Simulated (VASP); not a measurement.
# KSeO3 (Pm-3m) in VASP: notebook

Runs on KSeO3. Level: r2SCAN. Tasks: single point.

Everything below comes from runs of VASP 6.6.1. Logs are shortened: lines on timing, memory, paths and dates and some standing lists are left out, and cuts for length are marked.

## (1) The cell of the first run

Symmetry: Pm-3m, No. 221, cubic system. Conventional cell: a = 3.847 Å, b = 3.847 Å, c = 3.847 Å, α = 90.00°, β = 90.00°, γ = 90.00°. Within 3.6 Å of K (site symmetry m-3m) lie 12 O at 2.72 Å and 8 Se at 3.33 Å. Se (site symmetry m-3m) has 6 O at 1.92 Å within 2.6 Å. Within 2.6 Å of O (site symmetry 4/mmm) lie 2 Se at 1.92 Å.

## (2) Single point, r2SCAN

File POSCAR:

```
KSeO3
1.0
    3.8474747147      0.0000000000      0.0000000000
    0.0000000000      3.8474747147      0.0000000000
    0.0000000000      0.0000000000      3.8474747147
K Se O
1 1 3
Direct
    0.0000000000      0.0000000000      0.0000000000
    0.5000000000      0.5000000000      0.5000000000
    0.5000000000      0.5000000000      0.0000000000
    0.0000000000      0.5000000000      0.5000000000
    0.5000000000      0.0000000000      0.5000000000
```

File INCAR.step1:

```
PREC = Accurate
ENCUT = 520
ISMEAR = -1
SIGMA = 0.1
LREAL = False
LASPH = True
NELM = 100
NBANDS = 24
GGA = PE
ALGO = Normal
EDIFF = 1E-4
LWAVE = True
LCHARG = False
```

File INCAR.step2:

```
PREC = Accurate
ENCUT = 520
EDIFF = 1E-6
ISMEAR = -1
SIGMA = 0.1
LREAL = False
LASPH = True
NELM = 100
ALGO = Normal
ISIF = 2
LWAVE = False
LCHARG = True
METAGGA = R2SCAN
LMIXTAU = True
LELF = True
LVHAR = True
NBANDS = 24
ISTART = 1
```

File KPOINTS:

```
regular mesh
0
Gamma
  11 11 11
```

Potentials or basis: VASP PAW PBE potentials, release 64 (K_sv, Se, O).

Started as:

```sh
$ cat potpaw_PBE.64/K_sv/POTCAR potpaw_PBE.64/Se/POTCAR potpaw_PBE.64/O/POTCAR > POTCAR
$ cp INCAR.step1 INCAR
$ mpirun -np 1 vasp_std > vasp.out
$ cp INCAR.step2 INCAR
$ mpirun -np 1 vasp_std > vasp.out
```

OUTCAR:

```text
PREC = Accurate
   ENCUT = 520
   EDIFF = 1E-6
   ISMEAR = -1
   LREAL = False
   LASPH = True
   NELM = 100
   ISIF = 2
   METAGGA = R2SCAN
   ISTART = 1

 ion  position               nearest neighbor table
   1  0.000  0.000  0.000-   3 2.72   4 2.72   5 2.72   4 2.72   5 2.72   3 2.72   4 2.72   4 2.72
                             3 2.72   5 2.72   5 2.72   3 2.72
   2  0.500  0.500  0.500-   3 1.92   4 1.92   5 1.92   3 1.92   5 1.92   4 1.92
   3  0.500  0.500  0.000-   2 1.92   2 1.92   1 2.72   1 2.72   1 2.72   1 2.72
   4  0.000  0.500  0.500-   2 1.92   2 1.92   1 2.72   1 2.72   1 2.72   1 2.72
   5  0.500  0.000  0.500-   2 1.92   2 1.92   1 2.72   1 2.72   1 2.72   1 2.72

  LATTYP: Found a simple cubic cell.
 ALAT       =     3.8474747147

  Lattice vectors:

 A1 = (   3.8474747147,   0.0000000000,   0.0000000000)
 A2 = (   0.0000000000,   3.8474747147,   0.0000000000)
 A3 = (   0.0000000000,   0.0000000000,   3.8474747147)

Analysis of symmetry for initial positions (statically):
=====================================================================
 Subroutine PRICEL returns:
 Original cell was already a primitive cell.

 Routine SETGRP: Setting up the symmetry group for a
 simple cubic supercell.

 Subroutine GETGRP returns: Found 48 space group operations
 (whereof 48 operations were pure point group operations)
 out of a pool of 48 trial point group operations.

The static configuration has the point symmetry O_h .

Analysis of symmetry for dynamics (positions and initial velocities):
=====================================================================
 Subroutine PRICEL returns:
 Original cell was already a primitive cell.

 Routine SETGRP: Setting up the symmetry group for a
 simple cubic supercell.

 Subroutine GETGRP returns: Found 48 space group operations
 (whereof 48 operations were pure point group operations)
 out of a pool of 48 trial point group operations.

The dynamic configuration has the point symmetry O_h .

 Subroutine INISYM returns: Found 48 space group operations
 (whereof 48 operations are pure point group operations),
 and found     1 'primitive' translations

----------------------------------------------------------------------------------------

                                     Primitive cell

  volume of cell :      56.9544

  direct lattice vectors                    reciprocal lattice vectors
     3.847474715  0.000000000  0.000000000     0.259910740  0.000000000  0.000000000
     0.000000000  3.847474715  0.000000000     0.000000000  0.259910740  0.000000000
     0.000000000  0.000000000  3.847474715     0.000000000  0.000000000  0.259910740

  length of vectors
     3.847474715  3.847474715  3.847474715     0.259910740  0.259910740  0.259910740

  position of ions in fractional coordinates (direct lattice)
     0.000000000  0.000000000  0.000000000
     0.500000000  0.500000000  0.500000000
     0.500000000  0.500000000  0.000000000
     0.000000000  0.500000000  0.500000000
     0.500000000  0.000000000  0.500000000

  ion indices of the primitive-cell ions
   primitive index   ion index
                 1           1
                 2           2
                 3           3
                 4           4
                 5           5

----------------------------------------------------------------------------------------

 KPOINTS: regular mesh

Automatic generation of k-mesh.
 Grid dimensions read from file:
 generate k-points for:   11   11   11

 Generating k-lattice:

  Cartesian coordinates                     Fractional coordinates (reciprocal lattice)
     0.023628249  0.000000000  0.000000000     0.090909091  0.000000000  0.000000000
     0.000000000  0.023628249  0.000000000     0.000000000  0.090909091  0.000000000
     0.000000000  0.000000000  0.023628249     0.000000000  0.000000000  0.090909091

  Length of vectors
     0.023628249  0.023628249  0.023628249

  Shift w.r.t. Gamma in fractional coordinates (k-lattice)
     0.000000000  0.000000000  0.000000000

 Subroutine IBZKPT returns following result:
 ===========================================

 Found     56 irreducible k-points:

 Following reciprocal coordinates:
            Coordinates               Weight
  0.000000  0.000000  0.000000      1.000000
  0.090909  0.000000  0.000000      6.000000
  0.181818  0.000000  0.000000      6.000000
  0.272727  0.000000  0.000000      6.000000
  0.363636  0.000000  0.000000      6.000000
  0.454545  0.000000  0.000000      6.000000
[... 16 lines left out ...]
  0.181818  0.090909  0.090909     24.000000
  0.272727  0.090909  0.090909     24.000000
 [... further k-points ...]
   k-points           NKPTS =     56   k-points in BZ     NKDIM =     56   number of bands    NBANDS=     24
   number of dos      NEDOS =    301   number of ions     NIONS =      5
   total plane-waves  NPLWV =  27000
   dimension x,y,z NGX =    30 NGY =   30 NGZ =   30
   dimension x,y,z NGXF=    60 NGYF=   60 NGZF=   60
   ions per type =               1   1   3
   NGX,Y,Z   is equivalent  to a cutoff of  12.96, 12.96, 12.96 a.u.
   NGXF,Y,Z  is equivalent  to a cutoff of  25.93, 25.93, 25.93 a.u.
 SYSTEM =  unknown system
   PREC   = accura    normal or accurate (medium, high low for compatibility)
   ISTART =      1    job   : 0-new  1-cont  2-samecut
   ICHARG =      0    charge: 1-file 2-atom 10-const
   ISPIN  =      1    spin polarized calculation?
   LNONCOLLINEAR =      F non collinear calculations
   LSORBIT =      F    spin-orbit coupling
   LASPH  =      T    aspherical Exc in radial PAW
   ENCUT  =  520.0 eV  38.22 Ry    6.18 a.u.   7.15  7.15  7.15*2*pi/ulx,y,z
   NELM   =    100;   NELMIN=  2; NELMDL=  0     # of ELM steps
   EDIFF  = 0.1E-05   stopping-criterion for ELM
   LREAL  =      F    real-space projection
   EDIFFG = 0.1E-04   stopping-criterion for IOM
   NSW    =      0    number of steps for IOM
   IBRION =     -1    ionic relax: 0-MD 1-quasi-New 2-CG
   NFREE  =      0    steps in history (QN), initial steepest desc. (CG)
   ISIF   =      2    stress and relaxation
   ISYM   =      2    0-nonsym 1-usesym 2-fastsym
   POTIM  = 0.5000    time-step for ionic-motion
   TEBEG  =    0.0;   TEEND  =   0.0 temperature during run
   PSTRESS=    0.0 pullay stress
   NELECT =      33.0000    total number of electrons
   NUPDOWN=      -1.0000    fix difference up-down
   EMIN   =  10.00;   EMAX   =-10.00  energy-range for DOS
   EFERMI =   0.00;   METHOD = LEGACY
   ISMEAR =    -1;   SIGMA  =   0.10  broadening in eV -4-tet -1-fermi 0-gaus
   EFERMI_NEDOS =   21; number of points for ismear=-14 and -15
   IALGO  =     38    algorithm
   IMIX   =      4    mixing-type and parameters
     AMIX     =   0.40;   BMIX     =  1.00
     AMIX_MAG =   1.60;   BMIX_MAG =  1.00
  volume/ion in A,a.u.               =      11.39        76.87
  Fermi-wavevector in a.u.,A,eV,Ry     =   1.364804  2.579106 25.343445  1.862691
  Thomas-Fermi vector in A             =   2.491088
   LORBIT       =      0    0 simple, 1 ext, 2 COOP (PROOUT), +10 PAW based schemes
   METAGGA = R2SCAN    functional components
   LHFCALC =     F    Hartree Fock is set to
   AEXX    =    0.0000 exact exchange contribution
   IVDW    =     0    specifies the selected vdW correction
   LEPSILON=     F    determine dielectric tensor
   LRPA    =     F    only Hartree local field effects (RPA)
 non-spin polarized calculation
  energy-cutoff  :      520.00
  volume of cell :       56.95
 maximum number of plane-waves:      1551
 NGX is ok and might be reduce to    30
   NGX = 15   NGY = 15   NGZ = 15

 number of electron      33.0000026 magnetization

 Free energy of the ion-electron system (eV)
  ---------------------------------------------------
  ext. energy  EPLUGINS =         0.00000000
  ---------------------------------------------------
  free energy    TOTEN  =       -42.29805801 eV

  energy without entropy =      -42.27496806  energy(sigma->0) =      -42.28651304

 E-fermi :   2.9653     XC(G=0): -11.7210

 val. band max:        2.9577133915   @ k =   0.4545   0.0909   0.0000
 cond. band min:       3.0050051161   @ k =   0.4545   0.0909   0.0909
 fundamental gap:      0.0472917245
 Fermi energy:         2.9653488608

 k-point     1 :       0.0000    0.0000    0.0000
  band No.  band energies     occupation
      1     -25.3221      2.00000
      2     -19.0839      2.00000
      3     -14.9796      2.00000
      4     -14.9796      2.00000
      5      -8.2742      2.00000
      6      -8.2742      2.00000
[... 16 lines left out ...]
     23      12.8863      0.00000
     24      13.3300      0.00000

 k-point     2 :       0.0909    0.0000    0.0000
  band No.  band energies     occupation
      1     -25.3177      2.00000
      2     -19.0477      2.00000
      3     -15.0677      2.00000
      4     -14.9773      2.00000
      5      -8.2564      2.00000
      6      -8.2564      2.00000
[... 16 lines left out ...]
     23      12.9334      0.00000
     24      12.9567      0.00000

 k-point     3 :       0.1818    0.0000    0.0000
  band No.  band energies     occupation
      1     -25.3059      2.00000
      2     -18.9443      2.00000
      3     -15.3070      2.00000
      4     -14.9709      2.00000
      5      -8.2078      2.00000
      6      -8.2078      2.00000
[... 16 lines left out ...]
     23      12.7175      0.00000
     24      13.1663      0.00000
[... 514 lines left out ...]
 k-point    23 :       0.1818    0.0909    0.0909
  band No.  band energies     occupation
      1     -25.2982      2.00000
      2     -18.8644      2.00000
      3     -15.3309      2.00000
      4     -15.0956      2.00000
      5      -8.2029      2.00000
      6      -8.1826      2.00000
[... 16 lines left out ...]
     23      12.8753      0.00000
     24      13.5182      0.00000

 k-point    24 :       0.2727    0.0909    0.0909
  band No.  band energies     occupation
      1     -25.2835      2.00000
      2     -18.7014      2.00000
      3     -15.6450      2.00000
      4     -15.0850      2.00000
      5      -8.5259      2.00000
      6      -8.1378      2.00000
[... 16 lines left out ...]
     23      13.5108      0.00000
     24      13.8292      0.00000

 [... further k-points ...]
[... 5 lines left out ...]
  --------------------------------------------------------------------------------------
  -------------------------------------------------------------------------------------
  Total        0.7629005      0.7629005      0.7629005      0.0000000      0.0000000     -0.0000000
  in kB       21.4610589     21.4610589     21.4610589      0.0000000      0.0000000     -0.0000000
  external PRESSURE =      21.4610589 kB  Pullay stress =       0.0000000 kB

 VOLUME and BASIS-vectors are now :
 -----------------------------------------------------------------------------
  energy-cutoff  :      520.00
  volume of cell :       56.95
      direct lattice vectors                 reciprocal lattice vectors
     3.847474715  0.000000000  0.000000000     0.259910740  0.000000000  0.000000000
     0.000000000  3.847474715  0.000000000     0.000000000  0.259910740  0.000000000
     0.000000000  0.000000000  3.847474715     0.000000000  0.000000000  0.259910740

 POSITION                                       TOTAL-FORCE (eV/Angst)
 -----------------------------------------------------------------------------------
      0.00000      0.00000      0.00000         0.000000      0.000000      0.000000
      1.92374      1.92374      1.92374         0.000000      0.000000      0.000000
      1.92374      1.92374      0.00000         0.000000      0.000000      0.000000
      0.00000      1.92374      1.92374         0.000000      0.000000      0.000000
      1.92374      0.00000      1.92374         0.000000      0.000000      0.000000
 -----------------------------------------------------------------------------------
    total drift:                                0.000000      0.000000     -0.000000

  FREE ENERGIE OF THE ION-ELECTRON SYSTEM (eV)
  ---------------------------------------------------
  free  energy   TOTEN  =       -42.2980580139 eV

  energy  without entropy=      -42.2749680617  energy(sigma->0) =      -42.28651304
```

It took 1.8 min on 1 thread of Intel Xeon 6975P-C (Granite Rapids), shared host; peak memory 0.22 GiB.

Results:

```yaml
Free_energy: -42.2981 eV
Pressure: 2.1 GPa
```

Caveat: the PAW data sets were made with another functional, which shifts forces and pressure a little; an odd number of electrons without spin polarisation forces a metal; a magnetic or distorted state may lie lower.

(Part 1 of 3 ends here.)
